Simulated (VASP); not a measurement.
# YbO (F-43m) in VASP: single point with PBE

Aim: the single point of YbO with PBE.

All numbers are computed with VASP 6.6.1; they aren't measurements. Logs are shortened: lines on timing, memory, paths and dates and some standing lists are left out, and cuts for length are marked.

## (1) Starting point

The structure is cubic, space group F-43m (No. 216). The conventional cell has a = 5.253 Å, b = 5.253 Å, c = 5.253 Å, α = 90.00°, β = 90.00°, γ = 90.00°. Around Yb (site symmetry -43m) lie 4 O at 2.27 Å. O (site symmetry -43m) has 4 Yb at 2.27 Å as nearest neighbours.

The cell comes from a database or a generator and needn't be the stable form of this composition.

## (2) Single point, PBE

Contents of INCAR:

```
PREC = Accurate ; ENCUT = 520
EDIFF = 1E-6 ; ISMEAR = 0
SIGMA = 0.05 ; LREAL = F
LASPH = T ; NELM = 100
ALGO = Normal ; ISIF = 2
LWAVE = F ; LCHARG = F
GGA = PE ; NBANDS = 22
```

Contents of KPOINTS:

```
regular mesh
0
Gamma
  12 12 12
```

Contents of POSCAR:

```
YbO
1.0
    0.0000000000      2.6267127847      2.6267127847
    2.6267127847      0.0000000000      2.6267127847
    2.6267127847      2.6267127847      0.0000000000
Yb O
1 1
Direct
    0.0000000000      0.0000000000      0.0000000000
    0.2500000000      0.2500000000      0.2500000000
```

Potentials or basis: VASP PAW PBE potentials, release 64 (Yb, O).

Run with:

```bash
$ cat potpaw_PBE.64/Yb/POTCAR potpaw_PBE.64/O/POTCAR > POTCAR
$ mpirun -np 1 vasp_std > vasp.out
```

OUTCAR:

```text
PREC = Accurate
   ENCUT = 520
   EDIFF = 1E-6
   ISMEAR = 0
   LREAL = F
   LASPH = T
   NELM = 100
   ISIF = 2
   GGA = PE

 ion  position               nearest neighbor table
   1  0.000  0.000  0.000-   2 2.27   2 2.27   2 2.27   2 2.27
   2  0.250  0.250  0.250-   1 2.27   1 2.27   1 2.27   1 2.27

  LATTYP: Found a face centered cubic cell.
 ALAT       =     5.2534255694

  Lattice vectors:

 A1 = (   0.0000000000,   2.6267127847,   2.6267127847)
 A2 = (   2.6267127847,   0.0000000000,   2.6267127847)
 A3 = (   2.6267127847,   2.6267127847,   0.0000000000)

Analysis of symmetry for initial positions (statically):
=====================================================================
 Subroutine PRICEL returns:
 Original cell was already a primitive cell.

 Routine SETGRP: Setting up the symmetry group for a
 face centered cubic supercell.

 Subroutine GETGRP returns: Found 24 space group operations
 (whereof 24 operations were pure point group operations)
 out of a pool of 48 trial point group operations.

The static configuration has the point symmetry T_d .

Analysis of symmetry for dynamics (positions and initial velocities):
=====================================================================
 Subroutine PRICEL returns:
 Original cell was already a primitive cell.

 Routine SETGRP: Setting up the symmetry group for a
 face centered cubic supercell.

 Subroutine GETGRP returns: Found 24 space group operations
 (whereof 24 operations were pure point group operations)
 out of a pool of 48 trial point group operations.

The dynamic configuration has the point symmetry T_d .

 Subroutine INISYM returns: Found 24 space group operations
 (whereof 24 operations are pure point group operations),
 and found     1 'primitive' translations

----------------------------------------------------------------------------------------

                                     Primitive cell

  volume of cell :      36.2466

  direct lattice vectors                    reciprocal lattice vectors
     0.000000000  2.626712785  2.626712785    -0.190351988  0.190351988  0.190351988
     2.626712785  0.000000000  2.626712785     0.190351988 -0.190351988  0.190351988
     2.626712785  2.626712785  0.000000000     0.190351988  0.190351988 -0.190351988

  length of vectors
     3.714732845  3.714732845  3.714732845     0.329699314  0.329699314  0.329699314

  position of ions in fractional coordinates (direct lattice)
     0.000000000  0.000000000  0.000000000
     0.250000000  0.250000000  0.250000000

  ion indices of the primitive-cell ions
   primitive index   ion index
                 1           1
                 2           2

----------------------------------------------------------------------------------------

 KPOINTS: regular mesh

Automatic generation of k-mesh.
 Grid dimensions read from file:
 generate k-points for:   12   12   12

 Generating k-lattice:

  Cartesian coordinates                     Fractional coordinates (reciprocal lattice)
    -0.015862666  0.015862666  0.015862666     0.083333333  0.000000000  0.000000000
     0.015862666 -0.015862666  0.015862666     0.000000000  0.083333333  0.000000000
     0.015862666  0.015862666 -0.015862666     0.000000000  0.000000000  0.083333333

  Length of vectors
     0.027474943  0.027474943  0.027474943

  Shift w.r.t. Gamma in fractional coordinates (k-lattice)
     0.000000000  0.000000000  0.000000000

 Subroutine IBZKPT returns following result:
 ===========================================

 Found     72 irreducible k-points:

 Following reciprocal coordinates:
            Coordinates               Weight
  0.000000  0.000000  0.000000      1.000000
  0.083333  0.000000  0.000000      8.000000
  0.166667  0.000000  0.000000      8.000000
  0.250000  0.000000  0.000000      8.000000
  0.333333  0.000000  0.000000      8.000000
  0.416667  0.000000  0.000000      8.000000
[... 16 lines left out ...]
  0.500000  0.166667  0.000000     24.000000
 -0.416667  0.166667  0.000000     24.000000
 [... further k-points ...]
   k-points           NKPTS =     72   k-points in BZ     NKDIM =     72   number of bands    NBANDS=     22
   number of dos      NEDOS =    301   number of ions     NIONS =      2
   total plane-waves  NPLWV =  21952
   dimension x,y,z NGX =    28 NGY =   28 NGZ =   28
   dimension x,y,z NGXF=    56 NGYF=   56 NGZF=   56
   ions per type =               1   1
   NGX,Y,Z   is equivalent  to a cutoff of  12.53, 12.53, 12.53 a.u.
   NGXF,Y,Z  is equivalent  to a cutoff of  25.06, 25.06, 25.06 a.u.
 SYSTEM =  unknown system
   PREC   = accura    normal or accurate (medium, high low for compatibility)
   ISTART =      0    job   : 0-new  1-cont  2-samecut
   ICHARG =      2    charge: 1-file 2-atom 10-const
   ISPIN  =      1    spin polarized calculation?
   LNONCOLLINEAR =      F non collinear calculations
   LSORBIT =      F    spin-orbit coupling
   LASPH  =      T    aspherical Exc in radial PAW
   ENCUT  =  520.0 eV  38.22 Ry    6.18 a.u.   6.91  6.91  6.91*2*pi/ulx,y,z
   NELM   =    100;   NELMIN=  2; NELMDL= -5     # of ELM steps
   EDIFF  = 0.1E-05   stopping-criterion for ELM
[... 8 lines left out ...]
   TEBEG  =    0.0;   TEEND  =   0.0 temperature during run
   PSTRESS=    0.0 pullay stress
   NELECT =      30.0000    total number of electrons
   NUPDOWN=      -1.0000    fix difference up-down
   EMIN   =  10.00;   EMAX   =-10.00  energy-range for DOS
[... 5 lines left out ...]
     AMIX     =   0.40;   BMIX     =  1.00
     AMIX_MAG =   1.60;   BMIX_MAG =  1.00
  volume/ion in A,a.u.               =      18.12       122.30
  Fermi-wavevector in a.u.,A,eV,Ry     =   1.537067  2.904635 32.144764  2.362573
  Thomas-Fermi vector in A             =   2.643627
   LORBIT       =      0    0 simple, 1 ext, 2 COOP (PROOUT), +10 PAW based schemes
   GGA     = PE    functional components
   LHFCALC =     F    Hartree Fock is set to
   AEXX    =    0.0000 exact exchange contribution
   IVDW    =     0    specifies the selected vdW correction
   LEPSILON=     F    determine dielectric tensor
   LRPA    =     F    only Hartree local field effects (RPA)
 non-spin polarized calculation
 Gauss-broadening in eV      SIGMA  =   0.05
  energy-cutoff  :      520.00
  volume of cell :       36.25
 maximum number of plane-waves:       992
   NGX = 13   NGY = 13   NGZ = 13

 number of electron      30.0000013 magnetization

 Free energy of the ion-electron system (eV)
  ---------------------------------------------------
  ext. energy  EPLUGINS =         0.00000000
  ---------------------------------------------------
  free energy    TOTEN  =       -14.16896582 eV

  energy without entropy =      -14.16895593  energy(sigma->0) =      -14.16896087

 E-fermi :   3.0352     XC(G=0): -10.3291

 val. band max:        2.9117068732   @ k =  -0.2500   0.5000   0.2500
 cond. band min:       3.0988068156   @ k =   0.0000   0.0000   0.0000
 fundamental gap:      0.1870999423
 Fermi energy:         3.0352195498

 k-point     1 :       0.0000    0.0000    0.0000
  band No.  band energies     occupation
      1     -48.4082      2.00000
      2     -20.6389      2.00000
      3     -20.6389      2.00000
      4     -20.6389      2.00000
      5     -16.1179      2.00000
      6      -2.0084      2.00000
[... 14 lines left out ...]
     21       9.7541      0.00000
     22      15.9889      0.00000

 k-point     2 :       0.0833    0.0000    0.0000
  band No.  band energies     occupation
      1     -48.4069      2.00000
      2     -20.6951      2.00000
      3     -20.6433      2.00000
      4     -20.6433      2.00000
      5     -16.0582      2.00000
      6      -2.1081      2.00000
[... 14 lines left out ...]
     21       9.9551      0.00000
     22      14.8715      0.00000

 k-point     3 :       0.1667    0.0000    0.0000
  band No.  band energies     occupation
      1     -48.4032      2.00000
      2     -20.8406      2.00000
      3     -20.6553      2.00000
      4     -20.6553      2.00000
      5     -15.9049      2.00000
      6      -2.2833      2.00000
[... 14 lines left out ...]
     21      10.2974      0.00000
     22      13.5353      0.00000

 k-point     4 :       0.2500    0.0000    0.0000
  band No.  band energies     occupation
      1     -48.3981      2.00000
      2     -21.0241      2.00000
      3     -20.6716      2.00000
      4     -20.6716      2.00000
      5     -15.7162      2.00000
      6      -2.3728      2.00000
[... 14 lines left out ...]
     21      10.4734      0.00000
     22      12.4081      0.00000

 k-point     5 :       0.3333    0.0000    0.0000
  band No.  band energies     occupation
      1     -48.3930      2.00000
      2     -21.1932      2.00000
      3     -20.6877      2.00000
      4     -20.6877      2.00000
      5     -15.5480      2.00000
      6      -2.3386      2.00000
[... 14 lines left out ...]
     21      10.3978      0.00000
     22      11.9304      0.00000

 k-point     6 :       0.4167    0.0000    0.0000
  band No.  band energies     occupation
      1     -48.3893      2.00000
      2     -21.3095      2.00000
      3     -20.6995      2.00000
      4     -20.6995      2.00000
      5     -15.4364      2.00000
      6      -2.2448      2.00000
[... 14 lines left out ...]
     21      10.1819      0.00000
     22      12.1438      0.00000

 k-point     7 :       0.5000    0.0000    0.0000
  band No.  band energies     occupation
      1     -48.3879      2.00000
      2     -21.3507      2.00000
      3     -20.7038      2.00000
      4     -20.7038      2.00000
      5     -15.3979      2.00000
      6      -2.1958      2.00000
[... 324 lines left out ...]
      6      -2.5775      2.00000
[... 14 lines left out ...]
     21      10.3498      0.00000
     22      13.6845      0.00000

 k-point    21 :       0.3333    0.1667    0.0000
  band No.  band energies     occupation
      1     -48.3930      2.00000
      2     -21.1306      2.00000
      3     -20.7286      2.00000
      4     -20.7178      2.00000
      5     -15.5323      2.00000
      6      -2.5607      2.00000
[... 14 lines left out ...]
     21      10.5951      0.00000
     22      12.7656      0.00000

 k-point    22 :       0.4167    0.1667    0.0000
  band No.  band energies     occupation
      1     -48.3889      2.00000
      2     -21.2484      2.00000
      3     -20.7613      2.00000
      4     -20.7284      2.00000
      5     -15.4003      2.00000
      6      -2.4275      2.00000
[... 14 lines left out ...]
     21      10.7532      0.00000
     22      12.3488      0.00000

 k-point    23 :       0.5000    0.1667    0.0000
  band No.  band energies     occupation
      1     -48.3863      2.00000
      2     -21.3162      2.00000
      3     -20.7902      2.00000
      4     -20.7293      2.00000
      5     -15.3227      2.00000
      6      -2.2470      2.00000
[... 14 lines left out ...]
     21      10.8022      0.00000
     22      12.3914      0.00000

 k-point    24 :      -0.4167    0.1667    0.0000
  band No.  band energies     occupation
      1     -48.3859      2.00000
      2     -21.3219      2.00000
      3     -20.8063      2.00000
      4     -20.7204      2.00000
      5     -15.3127      2.00000
      6      -2.1356      2.00000
[... 14 lines left out ...]
     21      10.7565      0.00000
     22      12.4376      0.00000

 [... further k-points ...]
[... 5 lines left out ...]
  --------------------------------------------------------------------------------------
  -------------------------------------------------------------------------------------
  Total       -0.3564177     -0.3564177     -0.3564177      0.0000000      0.0000000      0.0000000
  in kB      -15.7544067    -15.7544067    -15.7544067      0.0000000      0.0000000      0.0000000
  external PRESSURE =     -15.7544067 kB  Pullay stress =       0.0000000 kB

 VOLUME and BASIS-vectors are now :
 -----------------------------------------------------------------------------
  energy-cutoff  :      520.00
  volume of cell :       36.25
      direct lattice vectors                 reciprocal lattice vectors
     0.000000000  2.626712785  2.626712785    -0.190351988  0.190351988  0.190351988
     2.626712785  0.000000000  2.626712785     0.190351988 -0.190351988  0.190351988
     2.626712785  2.626712785  0.000000000     0.190351988  0.190351988 -0.190351988

 POSITION                                       TOTAL-FORCE (eV/Angst)
 -----------------------------------------------------------------------------------
      0.00000      0.00000      0.00000         0.000000      0.000000      0.000000
      1.31336      1.31336      1.31336        -0.000000     -0.000000     -0.000000
 -----------------------------------------------------------------------------------
    total drift:                               -0.000000     -0.000000     -0.000000

  FREE ENERGIE OF THE ION-ELECTRON SYSTEM (eV)
  ---------------------------------------------------
  free  energy   TOTEN  =       -14.1689658160 eV

  energy  without entropy=      -14.1689559284  energy(sigma->0) =      -14.16896087
```

It took 53 s on 1 thread of Intel Xeon 6975P-C (Granite Rapids), shared host; peak memory 0.21 GiB.

Results:

```
Free energy            : -14.1690 eV
Pressure               : -1.6 GPa
Band gap on the k mesh : 0.19 eV, indirect (least direct gap 0.28 eV)
```

Caveat: spin-orbit coupling is left out, which moves the levels of the heavy elements; without U or exact exchange the f levels are misplaced, which can shift volumes.
